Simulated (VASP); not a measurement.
Level of theory: PBEsol GGA, VASP's PBE PAW potentials (set 64) (plane waves; VASP).

VASP input:

KPOINTS:
```
Automatic mesh
0
Gamma
6 6 8
0 0 0
```

**INCAR**
```
SYSTEM = TiO2
PREC = Accurate
ENCUT = 620
EDIFF = 1E-6
NELM = 100
ALGO = Normal
LREAL = .FALSE.
LASPH = .TRUE.
ISMEAR = 0
SIGMA = 0.05
GGA = PS
LMAXMIX = 4
LWAVE = .FALSE.
LCHARG = .FALSE.
IBRION = 2
ISIF = 4
NSW = 40
EDIFFG = -0.005
```

File POSCAR:
```
TiO2
1
    4.4525094225     0.0000000000     0.0000000000
    0.0000000000     4.4525094225     0.0000000000
    0.0000000000     0.0000000000     2.8526154712
Ti O
2 4
Direct
  0.0000000000   0.0000000000   0.0000000000
  0.5000000000   0.5000000000   0.5000000000
  0.3042739739   0.3042739739   0.0000000000
  0.8042739739   0.1957260261   0.5000000000
  0.1957260261   0.8042739739   0.5000000000
  0.6957260261   0.6957260261   0.0000000000
```

POTCAR, in this order: Ti_sv O (PBE.64 set). Program: vasp_std.

Output of the run:

File OUTCAR:
```
 ion  position               nearest neighbor table
   1  0.000  0.000  0.000-   4 1.89   5 1.89   4 1.89   5 1.89   3 1.92   6 1.92
   2  0.500  0.500  0.500-   3 1.89   6 1.89   3 1.89   6 1.89   5 1.92   4 1.92
   3  0.304  0.304  0.000-   2 1.89   2 1.89   1 1.92
   4  0.804  0.196  0.500-   1 1.89   1 1.89   2 1.92
   5  0.196  0.804  0.500-   1 1.89   1 1.89   2 1.92
   6  0.696  0.696  0.000-   2 1.89   2 1.89   1 1.92
  LATTYP: Found a simple tetragonal cell.
 ALAT       =     4.4525094225
 C/A-ratio  =     0.6406758977
 Subroutine PRICEL returns:
 Original cell was already a primitive cell.
 Subroutine GETGRP returns: Found 16 space group operations
The static configuration has the point symmetry D_2h.
 The point group associated with its full space group is D_4h.
The dynamic configuration has the point symmetry D_2h.
 Subroutine INISYM returns: Found 16 space group operations
 Subroutine IBZKPT returns following result:
 Found     50 irreducible k-points:

 Following reciprocal coordinates:
            Coordinates               Weight
  0.000000  0.000000  0.000000      1.000000
  0.166667  0.000000  0.000000      4.000000
  0.333333  0.000000  0.000000      4.000000
  0.500000  0.000000  0.000000      2.000000
  0.166667  0.166667  0.000000      4.000000
  0.333333  0.166667  0.000000      8.000000
  0.500000  0.166667  0.000000      4.000000
  0.333333  0.333333  0.000000      4.000000
  0.500000  0.333333  0.000000      4.000000
  0.500000  0.500000  0.000000      1.000000
  0.000000  0.000000  0.125000      2.000000
  0.166667  0.000000  0.125000      8.000000
  0.333333  0.000000  0.125000      8.000000
  0.500000  0.000000  0.125000      4.000000
  0.166667  0.166667  0.125000      8.000000
  0.333333  0.166667  0.125000     16.000000
  0.500000  0.166667  0.125000      8.000000
  0.333333  0.333333  0.125000      8.000000
  0.500000  0.333333  0.125000      8.000000
  0.500000  0.500000  0.125000      2.000000
  0.000000  0.000000  0.250000      2.000000
  0.166667  0.000000  0.250000      8.000000
  0.333333  0.000000  0.250000      8.000000
  0.500000  0.000000  0.250000      4.000000
  0.166667  0.166667  0.250000      8.000000
  0.333333  0.166667  0.250000     16.000000
  0.500000  0.166667  0.250000      8.000000
  0.333333  0.333333  0.250000      8.000000
  0.500000  0.333333  0.250000      8.000000
  0.500000  0.500000  0.250000      2.000000
  0.000000  0.000000  0.375000      2.000000
  0.166667  0.000000  0.375000      8.000000
  0.333333  0.000000  0.375000      8.000000
  0.500000  0.000000  0.375000      4.000000
  0.166667  0.166667  0.375000      8.000000
  0.333333  0.166667  0.375000     16.000000
  0.500000  0.166667  0.375000      8.000000
  0.333333  0.333333  0.375000      8.000000
  0.500000  0.333333  0.375000      8.000000
  0.500000  0.500000  0.375000      2.000000
   k-points           NKPTS =     50   k-points in BZ     NKDIM =     50   number of bands    NBANDS=     28
   number of dos      NEDOS =    301   number of ions     NIONS =      6
   total plane-waves  NPLWV =  31104
   dimension x,y,z NGX =    36 NGY =   36 NGZ =   24
   dimension x,y,z NGXF=    72 NGYF=   72 NGZF=   48
   ions per type =               2   4
   PREC   = accura    normal or accurate (medium, high low for compatibility)
   ISTART =      0    job   : 0-new  1-cont  2-samecut
   ICHARG =      2    charge: 1-file 2-atom 10-const
   ISPIN  =      1    spin polarized calculation?
   LNONCOLLINEAR =      F non collinear calculations
   LSORBIT =      F    spin-orbit coupling
   INIWAV =      1    electr: 0-lowe 1-rand  2-diag
...
```

OSZICAR:
```
       N       E                     dE             d eps       ncg     rms          rms(c)
DAV:   1     0.735263344652E+03    0.73526E+03   -0.28088E+04  2800   0.233E+03
DAV:   2     0.651507667629E+02   -0.67011E+03   -0.64871E+03  2880   0.637E+02
DAV:   3    -0.651697400955E+02   -0.13032E+03   -0.12704E+03  4504   0.232E+02
DAV:   4    -0.711260282266E+02   -0.59563E+01   -0.59487E+01  3780   0.533E+01
DAV:   5    -0.713428657463E+02   -0.21684E+00   -0.21679E+00  3948   0.889E+00    0.372E+01
DAV:   6    -0.557640122844E+02    0.15579E+02   -0.10072E+02  3396   0.107E+02    0.128E+01
DAV:   7    -0.556952822931E+02    0.68730E-01   -0.11870E+01  3768   0.286E+01    0.951E+00
DAV:   8    -0.557466609357E+02   -0.51379E-01   -0.23518E+00  3540   0.159E+01    0.318E+00
DAV:   9    -0.556551663695E+02    0.91495E-01   -0.10810E+00  3572   0.104E+01    0.132E+00
DAV:  10    -0.556570442446E+02   -0.18779E-02   -0.10288E-01  3528   0.265E+00    0.249E-01
DAV:  11    -0.556568259444E+02    0.21830E-03   -0.99843E-03  3708   0.800E-01    0.648E-02
DAV:  12    -0.556568422428E+02   -0.16298E-04   -0.52843E-04  3388   0.209E-01    0.358E-02
DAV:  13    -0.556568400310E+02    0.22118E-05   -0.65782E-05  3888   0.560E-02    0.109E-02
DAV:  14    -0.556568402312E+02   -0.20023E-06   -0.64028E-06  3216   0.221E-02
   1 F= -.55656840E+02 E0= -.55656840E+02  d E =-.556568E+02
       N       E                     dE             d eps       ncg     rms          rms(c)
DAV:   1    -0.557438902710E+02   -0.87050E-01   -0.20863E+01  2804   0.376E+01    0.233E+00
DAV:   2    -0.557158339289E+02    0.28056E-01   -0.61957E-01  3024   0.700E+00    0.147E+00
DAV:   3    -0.556772171031E+02    0.38617E-01   -0.79067E-02  3112   0.283E+00    0.233E-01
DAV:   4    -0.556781998964E+02   -0.98279E-03   -0.13570E-02  3192   0.919E-01    0.105E-01
DAV:   5    -0.556781074942E+02    0.92402E-04   -0.47673E-04  3476   0.198E-01    0.642E-02
DAV:   6    -0.556780711522E+02    0.36342E-04   -0.18394E-04  3416   0.105E-01    0.141E-02
DAV:   7    -0.556780725180E+02   -0.13658E-05   -0.32500E-05  3136   0.455E-02    0.859E-03
DAV:   8    -0.556780723438E+02    0.17425E-06   -0.16011E-06  1936   0.138E-02
   2 F= -.55678072E+02 E0= -.55678072E+02  d E =-.212321E-01
       N       E                     dE             d eps       ncg     rms          rms(c)
DAV:   1    -0.556920123167E+02   -0.13940E-01   -0.23156E+00  2800   0.125E+01    0.771E-01
DAV:   2    -0.556891572800E+02    0.28550E-02   -0.70826E-02  3016   0.236E+00    0.495E-01
DAV:   3    -0.556851091609E+02    0.40481E-02   -0.93107E-03  3312   0.930E-01    0.148E-01
DAV:   4    -0.556849138859E+02    0.19527E-03   -0.22549E-03  3592   0.426E-01    0.394E-02
DAV:   5    -0.556848999404E+02    0.13945E-04   -0.17180E-04  3116   0.124E-01    0.241E-02
DAV:   6    -0.556848950580E+02    0.48825E-05   -0.25042E-05  3204   0.388E-02    0.597E-03
DAV:   7    -0.556848953553E+02   -0.29733E-06   -0.37273E-06  2528   0.160E-02
   3 F= -.55684895E+02 E0= -.55684895E+02  d E =-.280551E-01
       N       E                     dE             d eps       ncg     rms          rms(c)
DAV:   1    -0.556859351596E+02   -0.10401E-02   -0.11333E-01  2832   0.332E+00    0.218E-01
DAV:   2    -0.556856416442E+02    0.29352E-03   -0.47341E-03  3120   0.566E-01    0.126E-01
DAV:   3    -0.556854075655E+02    0.23408E-03   -0.52004E-04  3588   0.216E-01    0.394E-02
DAV:   4    -0.556853847215E+02    0.22844E-04   -0.12206E-04  3824   0.102E-01    0.987E-03
DAV:   5    -0.556853844634E+02    0.25815E-06   -0.92780E-06  3216   0.301E-02
   4 F= -.55685384E+02 E0= -.55685384E+02  d E =-.489108E-03
       N       E                     dE             d eps       ncg     rms          rms(c)
DAV:   1    -0.556854770930E+02   -0.92372E-04   -0.13699E-02  2836   0.115E+00    0.760E-02
DAV:   2    -0.556854406366E+02    0.36456E-04   -0.57502E-04  3168   0.198E-01    0.438E-02
DAV:   3    -0.556854124795E+02    0.28157E-04   -0.64069E-05  3604   0.755E-02    0.142E-02
DAV:   4    -0.556854094211E+02    0.30584E-05   -0.15380E-05  3632   0.364E-02    0.349E-03
DAV:   5    -0.556854093740E+02    0.47132E-07   -0.95122E-07  1792   0.108E-02
   5 F= -.55685409E+02 E0= -.55685409E+02  d E =-.514019E-03
```

File OUTCAR:
```
------------------------ aborting loop because EDIFF is reached ----------------------------------------
  FORCE on cell =-STRESS in cart. coord.  units (eV):
  Direction    XX          YY          ZZ          XY          YZ          ZX
  --------------------------------------------------------------------------------------
  Total        9.1418374      9.1418374      9.1351075     -0.0000000      0.0000000      0.0000000
  in kB      258.9948618    258.9948618    258.8041991     -0.0000000      0.0000000      0.0000000
  external PRESSURE =     258.9313076 kB  Pullay stress =       0.0000000 kB
  volume of cell :       56.55
      direct lattice vectors                 reciprocal lattice vectors
     4.427332859  0.000000000  0.000000000     0.225869622  0.000000000  0.000000000
    -0.000000000  4.427332859  0.000000000    -0.000000000  0.225869622  0.000000000
     0.000000000  0.000000000  2.885151203     0.000000000  0.000000000  0.346602285
 POSITION                                       TOTAL-FORCE (eV/Angst)
 -----------------------------------------------------------------------------------
      0.00000      0.00000      0.00000        -0.000000      0.000000      0.000000
      2.21367      2.21367      1.44258        -0.000000      0.000000      0.000000
      1.33724      1.33724      0.00000        -0.002476     -0.002476     -0.000000
      3.55091      0.87642      1.44258        -0.002476      0.002476      0.000000
      0.87642      3.55091      1.44258         0.002476     -0.002476     -0.000000
      3.09009      3.09009      0.00000         0.002476      0.002476      0.000000
 -----------------------------------------------------------------------------------
    total drift:                                0.000000      0.000000      0.000000
  FREE ENERGIE OF THE ION-ELECTRON SYSTEM (eV)
  ---------------------------------------------------
  free  energy   TOTEN  =       -55.6854093740 eV

  energy  without entropy=      -55.6854093740  energy(sigma->0) =      -55.68540937

 reached required accuracy - stopping structural energy minimisation
```
(Selected blocks of OUTCAR.)

CONTCAR:
```
TiO2
   1.00000000000000
     4.4273328592872305    0.0000000000000000    0.0000000000000000
    -0.0000000000000000    4.4273328592872305    0.0000000000000000
     0.0000000000000000    0.0000000000000000    2.8851512031562772
  Ti              O
     2     4
Direct
     0.0000000000000000    0.0000000000000000    0.0000000000000000
     0.5000000000000000    0.5000000000000000    0.5000000000000000
     0.3020422594136208    0.3020422594136208    0.0000000000000000
     0.8020422594136210    0.1979577405863792    0.5000000000000000
     0.1979577405863792    0.8020422594136210    0.5000000000000000
     0.6979577405863790    0.6979577405863790    0.0000000000000000
```

The compound is TiO2 in the rutile structure. This cell is one point of a volume scan, at 0.91 of the reference volume. Symmetry was kept, so distortions that lower it aren't found.
